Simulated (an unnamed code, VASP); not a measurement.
# Cu (100): VASP beside the unnamed code

Aim: how closely do two programs agree when they are given the same cell, functional and k mesh? The cell is taken from a series of runs on this material, whose earlier steps may have relaxed, scaled, displaced or heated it; both programs get it as it stands.

Program: the unnamed code. Level of theory: plane waves, with VASP 6.6.1 beside it; PBE. Results are calculated unless marked as measured.

## (1) Starting point

The cell holds 7 atoms: 7 Cu. Its edges and angles: a = 2.553 Å, b = 2.553 Å, c = 28.830 Å, α = 90.0°, β = 90.0°, γ = 90.0°. Vacuum lies along c.

Structure file:

```cif
data_structure
_symmetry_space_group_name_H-M 'P 1'
_symmetry_Int_Tables_number 1
_cell_length_a 2.5527
_cell_length_b 2.5527
_cell_length_c 28.8300
_cell_angle_alpha 90.000
_cell_angle_beta 90.000
_cell_angle_gamma 90.000
_cell_volume 187.86
loop_
_atom_site_label
_atom_site_type_symbol
_atom_site_fract_x
_atom_site_fract_y
_atom_site_fract_z
_atom_site_occupancy
Cu1 Cu 0.00000 0.00000 0.31217 1
Cu2 Cu 0.50000 0.50000 0.37478 1
Cu3 Cu 0.00000 0.00000 0.43739 1
Cu4 Cu 0.50000 0.50000 0.50000 1
Cu5 Cu 0.00000 0.00000 0.56261 1
Cu6 Cu 0.50000 0.50000 0.62522 1
Cu7 Cu 0.00000 0.00000 0.68783 1
```

## (2) VASP: single point, PBE

A single point takes one fixed geometry, so differences don't come from the geometry; what else differs is listed under the comparison.

Lines of VASP's logs that name or quote its potential files are left out.

Input file INCAR:

```
SYSTEM = Cu
PREC = Accurate
ENCUT = 520
EDIFF = 1E-06
NELM = 120
ISMEAR = -1
SIGMA = 0.1
LREAL = .FALSE.
ALGO = Normal
GGA = PE
NBANDS = 47
LASPH = .TRUE.
LORBIT = 11
LWAVE = .FALSE.
LCHARG = .FALSE.
ISIF = 2
LDIPOL = .TRUE.
IDIPOL = 3
DIPOL = 0.5 0.5 0.5
LVHAR = .TRUE.
GGA_COMPAT = .FALSE.
NELMDL = -8
KPAR = 2
```

Input file POSCAR:

```
Cu
1.0
    2.5526554801      0.0000000000      0.0000000000
    0.0000000000      2.5526554801      0.0000000000
    0.0000000000      0.0000000000     28.8300000000
Cu
7
Direct
    0.0000000000      0.0000000000      0.3121748179
    0.5000000000      0.5000000000      0.3747832119
    0.0000000000      0.0000000000      0.4373916060
    0.5000000000      0.5000000000      0.5000000000
    0.0000000000      0.0000000000      0.5626083940
    0.5000000000      0.5000000000      0.6252167881
    0.0000000000      0.0000000000      0.6878251821
```

Input file KPOINTS:

```
Automatic mesh
0
Gamma
16 16 1
0 0 0
```

Potentials, in the order of the species: Cu (PBE family, release 64).

Launch:

```bash
> mpirun -np 2 vasp_std
```

Numbers of over 12 decimals in the logs are rounded to 6 here.

The log of the run:

```text
[banner, memory and clock lines left out]
running    2 mpi-ranks, on    1 nodes
 distrk:  each k-point on    1 cores,    2 groups
 distr:  one band on    1 cores,    1 groups

 POSCAR found type information on POSCAR Cu
 POSCAR found :  1 types and       7 ions
 LDA part: xc-table for (Slater+PW92), standard interpolation
 POSCAR, INCAR and KPOINTS ok, starting setup
 FFT: planning ... GRIDC
 FFT: planning ... GRID_SOFT
 FFT: planning ... GRID
 WAVECAR not read
 entering main loop
       N       E                     dE             d eps       ncg     rms          rms(c)
DAV:   1     0.691168709608E+03    0.69117E+03   -0.33863E+04  4230   0.222E+03
DAV:   2     0.501752452619E+02   -0.64099E+03   -0.62226E+03  4230   0.438E+02
DAV:   3    -0.279294403377E+02   -0.78105E+02   -0.73152E+02  4482   0.206E+02
DAV:   4    -0.306911040561E+02   -0.27617E+01   -0.27424E+01  4672   0.517E+01
DAV:   5    -0.307596803139E+02   -0.68576E-01   -0.68538E-01  5020   0.645E+00
DAV:   6    -0.307628572350E+02   -0.31769E-02   -0.31764E-02  5426   0.118E+00
DAV:   7    -0.307630252628E+02   -0.16803E-03   -0.16802E-03  5774   0.232E-01
DAV:   8    -0.307630302416E+02   -0.49788E-05   -0.49784E-05  4858   0.325E-02    0.195E+01
DAV:   9    -0.274837120005E+02    0.32793E+01   -0.66691E+01  4602   0.127E+02    0.102E+01
DAV:  10    -0.249516306301E+02    0.25321E+01   -0.11776E+01  4967   0.720E+01    0.275E+00
DAV:  11    -0.249779750916E+02   -0.26344E-01   -0.24678E+00  5066   0.441E+01    0.111E+00
DAV:  12    -0.249847009683E+02   -0.67259E-02   -0.54281E-01  5143   0.118E+01    0.161E+00
DAV:  13    -0.249679903426E+02    0.16711E-01   -0.11409E-01  4668   0.106E+01    0.115E+00
DAV:  14    -0.249446226282E+02    0.23368E-01   -0.10605E-01  5121   0.801E+00    0.154E-01
[...]
DAV:  19    -0.249453045487E+02    0.28440E-03   -0.13633E-03  4666   0.607E-01    0.194E-02
DAV:  20    -0.249453243251E+02   -0.19776E-04   -0.11938E-04  5779   0.135E-01    0.229E-02
DAV:  21    -0.249453880305E+02   -0.63705E-04   -0.71763E-05  4790   0.126E-01    0.468E-03
DAV:  22    -0.249454309879E+02   -0.42957E-04   -0.74701E-06  4409   0.380E-02    0.280E-03
DAV:  23    -0.249455048692E+02   -0.73881E-04   -0.98063E-06  3939   0.303E-02    0.363E-03
DAV:  24    -0.249455110413E+02   -0.61722E-05   -0.13210E-06  2768   0.183E-02    0.176E-03
DAV:  25    -0.249455179774E+02   -0.69361E-05   -0.19075E-06  2812   0.174E-02    0.211E-03
DAV:  26    -0.249455188832E+02   -0.90580E-06   -0.22058E-07  2668   0.673E-03
   1 F= -.24945519E+02 E0= -.24908348E+02  d E =-.743422E-01
```

Parts of OUTCAR (step 2):

```text
ion  position               nearest neighbor table
   1  0.000  0.000  0.312-   2 2.55   2 2.55   2 2.55   2 2.55
   2  0.500  0.500  0.375-   1 2.55   1 2.55   1 2.55   1 2.55   3 2.55   3 2.55   3 2.55   3 2.55

  LATTYP: Found a simple tetragonal cell.
 ALAT       =     2.5526554801
 C/A-ratio  =    11.2941210534

 Subroutine GETGRP returns: Found 16 space group operations
 (whereof 16 operations were pure point group operations)

The static configuration has the point symmetry D_4h.

 Found     45 irreducible k-points:

   k-points           NKPTS =     45   k-points in BZ     NKDIM =     45   number of bands    NBANDS=     47

   dimension x,y,z NGX =    20 NGY =   20 NGZ =  216
   dimension x,y,z NGXF=    40 NGYF=   40 NGZF=  432

   ENCUT  =  520.0 eV  38.22 Ry    6.18 a.u.   4.75  4.75 53.60*2*pi/ulx,y,z

   NELECT =      77.0000    total number of electrons

 k-points in reciprocal lattice and weights: Automatic mesh
   0.00000000  0.00000000  0.00000000       0.004
   0.06250000  0.00000000  0.00000000       0.016
   0.12500000  0.00000000  0.00000000       0.016
   0.18750000  0.00000000  0.00000000       0.016
   0.25000000  0.00000000  0.00000000       0.016
   0.31250000  0.00000000  0.00000000       0.016
   0.37500000  0.00000000  0.00000000       0.016
   0.43750000  0.00000000  0.00000000       0.016
   0.50000000  0.00000000  0.00000000       0.008
[...]
0.50000000  0.43750000  0.00000000       0.016
   0.50000000  0.50000000  0.00000000       0.004

 dipolmoment           0.000000      0.000000      0.000000 electrons x Angstroem

 average (electrostatic) potential at core
       1 -70.0382       2 -70.4669       3 -70.4642       4 -70.4731       5 -70.4642
       6 -70.4669       7 -70.0382

 E-fermi :   0.8514

 k-point     1 :       0.0000    0.0000    0.0000
  band No.  band energies     occupation
    ...
     37      -0.6457      2.00000
     38      -0.6457      2.00000
     39      -0.6366      2.00000
     40      -0.6358      2.00000
     41      -0.2647      1.99997
     42       1.1948      0.06249
     43       2.0922      0.00001
     44       5.0753      0.00000
     45       5.3292      0.00000
     46       5.8625      0.00000
    ...

 k-point     2 :       0.0625    0.0000    0.0000
  band No.  band energies     occupation
    ...
     37      -0.7099      2.00000
     38      -0.6872      2.00000
     39      -0.6495      2.00000
     40      -0.6222      2.00000
     41      -0.0236      1.99968
     42       1.3817      0.00991
     43       2.3070      0.00000
     44       5.1648      0.00000
     45       5.4227      0.00000
     46       5.9498      0.00000
    ...

 k-point     3 :       0.1250    0.0000    0.0000
  band No.  band energies     occupation
    ...
     37      -0.7361      2.00000
     38      -0.6539      2.00000
     39      -0.6531      2.00000
     40      -0.6312      2.00000
     41       0.4351      1.96936
     42       1.8521      0.00009
     43       2.8623      0.00000
     44       5.4330      0.00000
     45       5.7033      0.00000
     46       6.2111      0.00000
    ...

  Total       -0.1651105     -0.1651105      0.6622582      0.0000000      0.0000000      0.0000000
  in kB       -1.4081736     -1.4081736      5.6481846      0.0000000      0.0000000      0.0000000
  external PRESSURE =       0.9439458 kB  Pullay stress =       0.0000000 kB

  energy-cutoff  :      520.00
  volume of cell :      187.86
      direct lattice vectors                 reciprocal lattice vectors
     2.552655480  0.000000000  0.000000000     0.391748909  0.000000000  0.000000000
     0.000000000  2.552655480  0.000000000     0.000000000  0.391748909  0.000000000
     0.000000000  0.000000000 28.830000000     0.000000000  0.000000000  0.034686091

 POSITION                                       TOTAL-FORCE (eV/Angst)
 -----------------------------------------------------------------------------------
      0.00000      0.00000      9.00000         0.000000      0.000000      0.088795
      1.27633      1.27633     10.80500         0.000000      0.000000     -0.224702
      0.00000      0.00000     12.61000        -0.000000      0.000000      0.007917
      1.27633      1.27633     14.41500        -0.000000      0.000000     -0.000000
      0.00000      0.00000     16.22000         0.000000      0.000000     -0.007917
      1.27633      1.27633     18.02500        -0.000000     -0.000000      0.224702
      0.00000      0.00000     19.83000        -0.000000      0.000000     -0.088795
 -----------------------------------------------------------------------------------
    total drift:                               -0.000000     -0.000000      0.000000

  FREE ENERGIE OF THE ION-ELECTRON SYSTEM (eV)
  ---------------------------------------------------
  free  energy   TOTEN  =       -24.9455188832 eV

  energy  without entropy=      -24.8711766810  energy(sigma->0) =      -24.90834778

 vacuum level on the upper side and lower side of the slab         5.373         5.373

 total charge
# of ion       s       p       d       tot
------------------------------------------
    1        0.441   0.259   9.208   9.909
    2        0.445   0.379   9.176  10.000
    3        0.447   0.387   9.173  10.007
    4        0.450   0.385   9.172  10.007
    5        0.447   0.387   9.173  10.007
    6        0.445   0.379   9.176  10.000
    7        0.441   0.259   9.208   9.909
--------------------------------------------------
tot          3.118   2.435  64.285  69.839

[... 3 further parts left out ...]
```

This run has no spin polarisation. Its electron count is odd, so without a moment it is a metal by construction.

## (3) the unnamed code: single point, PBE

The unnamed code runs on its default PAW (the set named soft_2) files.

The same cell, functional, mesh and smearing now go to the unnamed code.

Input file input.yaml:

```yaml
crystal:
  lattice:
    - [2.5526554801, 0.0, 0.0]
    - [0.0, 2.5526554801, 0.0]
    - [0.0, 0.0, 28.83]
  atoms:
    - { symbol: Cu, position: [0.0, 0.0, 0.3121748179] }
    - { symbol: Cu, position: [0.5, 0.5, 0.3747832119] }
    - { symbol: Cu, position: [0.0, 0.0, 0.437391606] }
    - { symbol: Cu, position: [0.5, 0.5, 0.5] }
    - { symbol: Cu, position: [0.0, 0.0, 0.562608394] }
    - { symbol: Cu, position: [0.5, 0.5, 0.6252167881] }
    - { symbol: Cu, position: [0.0, 0.0, 0.6878251821] }
kpoints:
  mp_grid: { grid: [16, 16, 1] }
hamiltonian:
  xc: pbe
scf:
  occupations: { method: fermi_dirac, width: 0.1 }
  convergence: { dr2_threshold: 1.0e-09 }
efield:
  axis: 3
  dipole_correction: true
  ramp_position: 0.97
  ramp_width: 0.06
basis:
  ecutwfc: "200 eV"
output:
  write_potential: true
  write_density: true
  volumetric_format: npy
  elf: true
```

Launch:

```bash
> dft run input.yaml --threads 2 --pin off --max-ram 3072MiB --backend cpu --events-out ev --progress --plain --runs-dir out
```

The log of the run:

```text
Warning: basis.ecutwfc = 200 eV is below the records' recommended 420 eV, and the density's cutoff is lower with it unless basis.ecutrho_ratio is high enough to keep the records' density cutoff: compare with a run at a higher cutoff
Warning: basis.ecutrho_ratio 4 (ecutrho = 800 eV, dense FFT grid 12×12×135): the grid does not resolve the core-correction charge of Cu (measure 0.10 e/Å^2.5); warned from 0.08. The energy and each atom's force then go with where the atoms sit on the grid: [figures from the program's tests cut] If this deck is also warned that a cutoff or its ratio is below what is recommended, mend that before anything below. First try basis.xc_grid, which is 1 on this run (the dense grid itself), where it is not refused (2, then 3). Above 1 the core-correction charge is laid on the exchange–correlation grid, and this warning is never given, whether or not the level is enough: [rest of the remark cut]
Engine: dft, x86_64-unknown-linux-gnu
Pseudopotentials: kind: paw
Pseudopotential: Cu, paw, valence charge 19, recommended cutoff 420 eV (normal), Cu.paw
Functional definition: PBE
  parameter kappa = 0.804
  parameter beta = 0.066725
  exchange = pbe_x(kappa = kappa, mu = beta*pi^2/3)
  correlation = pbe_c(beta = beta)
Crystal: 7 atoms, lattice volume = 187.858 Å³
Basis set: ecut = 200 eV, 1171 PW (Γ)
Bands: 80, of which v1, the nominal top of the filled ones, is band 67 counted from 1 (66 counted from 0)
Symmetry: 8 space group operations
k-points: 45 of 256
Non-local potential: Cu, projectors of the file, l = 0: 3, l = 1: 2, l = 2: 3, l = 3: 1
PAW form: soft (Blöchl's): semilocal exchange-correlation on the pseudo side does not see the compensation charge
PAW one-centre angular grid: Cu, 590 points (default); XC on 64 Gauss nodes
Initial density: superposition of atomic densities (neutral atoms: chi_scale 0, normalization atom), corrected by the library's trained network
Initial wavefunctions: pseudopotential atomic-orbital guess
Functional: x = pbe(κ = 0.804, μ = 0.219515), c = pbe(β = 0.066725)
SCF iter   1: F=—  HF=-46287.225123 eV  |F-HF|=—  |Δ(HF+E_count)|=         —  Δρ=1.55e-1  dr2=1.81e1  ethr=1.77e-3  p=0.000 e·Å  D=1.98e-13 V/Å  ΔV_dip=-0.00 eV  dr2_dipole=2.14e-7  V_vac-E_F(+/−)=4.03/4.03 eV  ⟨swp⟩=7.5  Hψ=14590  notcnv=0  defer=68
efield: sawtooth ramp at fractional position 0.9700 (set: `efield.ramp_position`, or a place that a band, a saddle search or an elastic batch's reference lends), width 0.0600; the density the first Hamiltonian is built on has a dipole p = 0.000 e·Å; the dipole correction subtracts the counter field D = 1.98e-13 V/Å, which shifts the + side's vacuum level by -0.00 eV against the − side's; the planar-averaged density in the ramp window peaks in size at 6.2e-4 e/Å³
preconditioner: auto → LDOS  [metal: Δε(μ)=0.010 eV  Ē_g=8.251 eV  σ=0.100 eV  W_gap=0.03  n_scr=50 (ndim 8)  ℏωp=23.8 eV  f_vac=0.527  D(μ)=2.83/eV (n_scr^D=14)  β→1.0]
SCF iter   2: F=—  HF=-46319.332898 eV  |F-HF|=—  |Δ(HF+E_count)|=    3.21e1  Δρ=3.48e-1  dr2=1.16e2  ethr=1.77e-3  p=-0.000 e·Å  D=-2.72e-6 V/Å  ΔV_dip=0.00 eV  dr2_dipole=1.62e-8  V_vac-E_F(+/−)=5.22/5.23 eV  ⟨swp⟩=4.0  Hψ=12397  notcnv=0  defer=214  recentre
SCF iter   3: F=—  HF=-46269.006240 eV  |F-HF|=—  |Δ(HF+E_count)|=    5.03e1  Δρ=1.66e-2  dr2=4.94e-1  ethr=1.77e-3  p=-0.000 e·Å  D=-1.36e-5 V/Å  ΔV_dip=0.00 eV  dr2_dipole=5.62e-8  V_vac-E_F(+/−)=5.45/5.46 eV  ⟨swp⟩=3.0  Hψ=9570  notcnv=0  defer=226
SCF iter   4: F=—  HF=-46269.445015 eV  |F-HF|=—  |Δ(HF+E_count)|=   4.39e-1  Δρ=6.95e-2  dr2=6.42e0  ethr=3.72e-4  p=0.000 e·Å  D=1.41e-5 V/Å  ΔV_dip=-0.00 eV  dr2_dipole=2.41e-6  V_vac-E_F(+/−)=3.99/4.00 eV  ⟨swp⟩=3.0  Hψ=8007  notcnv=0  defer=216
SCF iter   5: F=—  HF=-46268.232685 eV  |F-HF|=—  |Δ(HF+E_count)|=    1.21e0  Δρ=1.61e-2  dr2=2.74e-1  ethr=3.72e-4  p=0.000 e·Å  D=3.37e-5 V/Å  ΔV_dip=-0.00 eV  dr2_dipole=1.76e-6  V_vac-E_F(+/−)=5.11/5.12 eV  ⟨swp⟩=2.8  Hψ=7700  notcnv=0  defer=203
SCF iter   6: F=—  HF=-46268.165351 eV  |F-HF|=—  |Δ(HF+E_count)|=   6.73e-2  Δρ=1.65e-3  dr2=3.32e-3  ethr=2.06e-4  p=0.000 e·Å  D=1.66e-5 V/Å  ΔV_dip=-0.00 eV  dr2_dipole=9.89e-8  V_vac-E_F(+/−)=5.18/5.19 eV  ⟨swp⟩=2.0  Hψ=5487  notcnv=0  defer=206
[...]
SCF iter  10: F=—  HF=-46268.165045 eV  |F-HF|=—  |Δ(HF+E_count)|=   1.34e-6  Δρ=3.24e-5  dr2=1.61e-6  ethr=9.79e-9  p=-0.000 e·Å  D=-4.60e-7 V/Å  ΔV_dip=0.00 eV  dr2_dipole=1.37e-10  V_vac-E_F(+/−)=5.22/5.23 eV  ⟨swp⟩=2.0  Hψ=5108  notcnv=0  defer=206
SCF iter  11: F=—  HF=-46268.165010 eV  |F-HF|=—  |Δ(HF+E_count)|=   3.56e-5  Δρ=6.67e-6  dr2=5.22e-8  ethr=1.21e-9  p=0.000 e·Å  D=5.07e-7 V/Å  ΔV_dip=-0.00 eV  dr2_dipole=3.90e-13  V_vac-E_F(+/−)=5.22/5.23 eV  ⟨swp⟩=2.0  Hψ=5313  notcnv=0  defer=206
SCF iter  12: F=—  HF=-46268.165010 eV  |F-HF|=—  |Δ(HF+E_count)|=   8.75e-9  Δρ=1.76e-6  dr2=3.60e-9  ethr=3.92e-11  p=0.000 e·Å  D=1.07e-7 V/Å  ΔV_dip=-0.00 eV  dr2_dipole=3.95e-12  V_vac-E_F(+/−)=5.22/5.23 eV  ⟨swp⟩=2.7  Hψ=6189  notcnv=0  defer=206
SCF iter  13: F=-46268.165010 eV  HF=-46268.165010 eV  |F-HF|=5.09e-10  |Δ(HF+E_count)|=   3.59e-9  Δρ=8.89e-7  dr2=9.95e-10  ethr=1.00e-12  p=0.000 e·Å  D=5.70e-8 V/Å  ΔV_dip=-0.00 eV  dr2_dipole=8.34e-14  V_vac-E_F(+/−)=5.22/5.23 eV  ⟨swp⟩=11.0  Hψ=12401  notcnv=0
WARN: efield: at this solve's end the planar-averaged density reaches 7.64e-4 e/Å³ inside the ramp window [0.9353, 0.0647] (bound 1e-5 e/Å³), and -4.71e-4 e/Å³ on another of its planes; by the running means of the window's planes the mean density over a ramp is at most 2.50e-4 e/Å³, which is held to the bound (the quickstart, § The vacuum guard, A window that rings); the window's nearer edge stands 7.14 Å from this solve's nearest atom along the axis. Its work functions, free energy, forces, stress, dipole, levels and responses can be off, and this figure does not tell by how much. The cell may have no vacuum along `efield.axis`. [rest of the remark cut]
SCF 1 converged in 13 iterations: F = -46268.165010 eV  dr2 = 9.95e-10
  greatest PAW one-centre occupation: 1.020 electrons in one spin orbital (limit 2), on the Cu atom at site 6 (counted from 0), in its partial waves of l = 1
WARN: The output density's exchange-correlation potential varies sharply where the density is thin. Do not read a vacuum level from v_tot or v_xc, or from such a field of the output density. On a cell that repeats whose density bears no net charge and no dipole along the vacuum's axis use v_es (v_loc + v_h of the components); under efield.dipole_correction with no amplitude use v_es + v_field, which holds any externa [...]
SCF converged after 13 iterations
Free energy (F): -46268.165010 eV
Harris-Foulkes:  -46268.165010 eV  (|F-HF|=5.09e-10)
Internal energy: -46268.109463 eV  (E = F + TS)
E sigma→0 (E₀):  -46268.137236 eV
Entropy (-TS):   -0.055546 eV (-7.935 meV/atom)
Fermi energy:    4.227171 eV
Dipole field:    D = 0.000000 V/Å  (p = 0.000000 e·Å, saw-weighted, corrected)
Work function:   Φ+ = 5.2174 eV (in doubt: plateau slope 5.8e-2 eV/Å)   Φ− = 5.2267 eV (in doubt: plateau slope 5.2e-2 eV/Å)
Levels:          The Fermi level and band energies are counted from a zero that moves with the ramp; work functions are not
Vacuum region:   at the solve's end the planar-averaged density reaches 7.64e-4 e/Å³ inside the ramp window [0.9353, 0.0647] (bound 1e-5 e/Å³), and -4.71e-4 e/Å³ on another of its planes; by the running means of the window's planes the mean density over a ramp is at most 2.50e-4 e/Å³, which is held to the bound (the quickstart, § The vacuum guard, A window that rings)
--- Per-component energies (eV) ---
  E_band       = -4351.718954
  E_kinetic    = 2261.781589
  E_local      = -405619.783151  (includes V_loc(G=0)·N_el)
  E_nonlocal   = 3379.621642
  E_hartree    = 200468.924507
  E_xc         = -621.283679
  E_vxc        = -800.915879  (∫ρ·V_xc dr)
  E_paw        = -12280.456465  (= ΣΔE_a)
  E_vpaw       = -4510.238937  (= ΣTr[D̂ρ^β])
  E_aug_tail   = -0.034142  (compensation charges beyond the density's cutoff)
  E_efield     = 0.000000  (sawtooth field / dipole correction)
  E_vefield    = 0.000000  (∫n·V_field dr)
  E_ewald      = 166143.120236
  E_smearing   = -0.055546  (= −TS)
  E_closure    = 0.000000  (closes the sum)
  Σ components = -46268.165010   (vs F -46268.165010, Δ=0.00e0)
--- Band table (eV; the first three rows and the last of 45) ---
  k-point 0: bands = [... 63 lower, 1.3095, 1.3095, 1.3360, 1.3819, 1.7627, 3.3576, 4.9806, 6.1539, ... 9 higher]
  k-point 1: bands = [... 63 lower, 1.2769, 1.3055, 1.3421, 1.4019, 1.9126, 3.4846, 5.1159, 6.3349, ... 9 higher]
  k-point 2: bands = [... 63 lower, 1.2544, 1.3004, 1.3732, 1.4251, 2.2556, 3.8658, 5.5226, 6.8010, ... 9 higher]
  k-point 44: bands = [... 63 lower, 7.1956, 7.1956, 8.1815, 8.1815, 9.5037, 9.5037, 11.1241, 11.1241, ... 9 higher]
```

Wall time 22 s (2 threads of Intel Xeon 6975P-C (Granite Rapids), shared host).

In the SCF lines HF is the Harris–Foulkes energy and dr2 the Hartree energy of the density residual, in eV; the loop may stop once dr2 is under the threshold and the program's other checks hold. Hψ counts applications of the Hamiltonian.

## (4) Differences

Known differences besides the potentials themselves: the data sets hold 133 valence electrons in the unnamed code (on its default PAW (the set named soft_2) files) and 77 in VASP; the cutoff is 200 eV in the unnamed code and 520 eV in VASP; the unnamed code's log warns that its cutoff lies below the recommended one. Total energies have different zeros and are not compared.

The two programs side by side:

| quantity | unnamed code | VASP | difference |
| --- | --- | --- | --- |
| work function, lower of the two faces (eV) | 5.22 | 4.52 | +0.70 |
| work function, higher of the two faces (eV) | 5.23 | 4.52 | +0.71 |

Where the cell holds vacuum, a pressure given here is an average over it and none of the material.

## (5) What came out

- difference in work function, higher of the two faces (single point, PBE): 0.71 eV

In words: The difference in work function, higher of the two faces is 0.71 eV (single point, PBE). The data sets hold unlike numbers of valence electrons (133 in the unnamed code and 77 in VASP), so part of the differences may come from the potentials. Such differences can come from data sets, numerical settings and the points named under the comparisons, not from the functional's error against experiment.

[Lines on the potential files, build, host, timing and source positions are cut from VASP's logs without a mark.]

[Logs are printed without paths, hosts, clocks, repeated set-up lines and the standing remarks that a program may print on its own settings, such as how far it seeks lower states.]

[Hosts, paths, dates, database ids (printed as entryN), source tags and the programs' standing remarks are cut or masked in the printed files.]

[VASP runs that did not converge can be left out without a line of their own.]
